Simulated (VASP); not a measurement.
An input for the unnamed code (written as the equivalent of a VASP run, and not itself run):

Unnamed-code input:
```yaml
crystal:
  lattice:
    - [-3.0236276, 3.0236276, 5.6091141]
    - [3.0236276, -3.0236276, 5.6091141]
    - [3.0236276, 3.0236276, -5.6091141]
  atoms:
    - { symbol: Ga, position: [0.2500000, 0.7500000, 0.5000000] }
    - { symbol: Ga, position: [0.5000000, 0.5000000, 0.0000000] }
    - { symbol: Ag, position: [0.0000000, 0.0000000, 0.0000000] }
    - { symbol: Ag, position: [0.7500000, 0.2500000, 0.5000000] }
    - { symbol: Se, position: [0.5963305, 0.6250000, 0.4713305] }
    - { symbol: Se, position: [0.3750000, 0.8463305, 0.9713305] }
    - { symbol: Se, position: [0.1536695, 0.1250000, 0.5286695] }
    - { symbol: Se, position: [0.8750000, 0.4036695, 0.0286695] }
kpoints:
  mp_grid: { grid: [4, 4, 4] }
hamiltonian:
  xc: pbe
  pseudopotentials: { kind: paw }
scf:
  occupations: { method: gaussian, width: 0.05 }
  max_iter: 100
output: { forces: true, stress: true, eigenvalues: true }
```

### Question
Write the VASP files for the same calculation (PBE).

### Answer
Several could match; the one computed here: 
**INCAR**
```
SYSTEM = GaAgSe2
PREC = Accurate
ENCUT = 400
EDIFF = 1E-6
NELM = 100
ALGO = Normal
LREAL = .FALSE.
LASPH = .TRUE.
ISMEAR = 0
SIGMA = 0.05
GGA = PE
LMAXMIX = 4
LWAVE = .TRUE.
LCHARG = .FALSE.
```

### KPOINTS
```
Automatic mesh
0
Gamma
4 4 4
0 0 0
```

**POSCAR**
```
GaAgSe2
7.0531420
 -0.4286922968   0.4286922968   0.7952645880
  0.4286922968  -0.4286922968   0.7952645880
  0.4286922968   0.4286922968  -0.7952645880
Ga Ag Se
2 2 4
direct
  0.2500000000   0.7500000000   0.5000000000
  0.5000000000   0.5000000000   0.0000000000
  0.0000000000   0.0000000000   0.0000000000
  0.7500000000   0.2500000000   0.5000000000
  0.5963305415   0.6250000000   0.4713305415
  0.3750000000   0.8463305415   0.9713305415
  0.1536694585   0.1250000000   0.5286694585
  0.8750000000   0.4036694585   0.0286694585
```

POTCAR, in this order: Ga_d Ag Se (PBE.64 set). Program: vasp_std.

Limits of the translation: each code has its own PAW files, so the cut-off isn't converted (ENCUT is set for VASP's; basis.ecutwfc is left out, and the unnamed code then takes the one that its files recommend); the unnamed code stops its SCF on the density residual and VASP on the energy change (EDIFF).

The structure comes from a computed database's GaAgSe2 entry (I-42d); how it stands against other phases isn't given here. It was relaxed first.
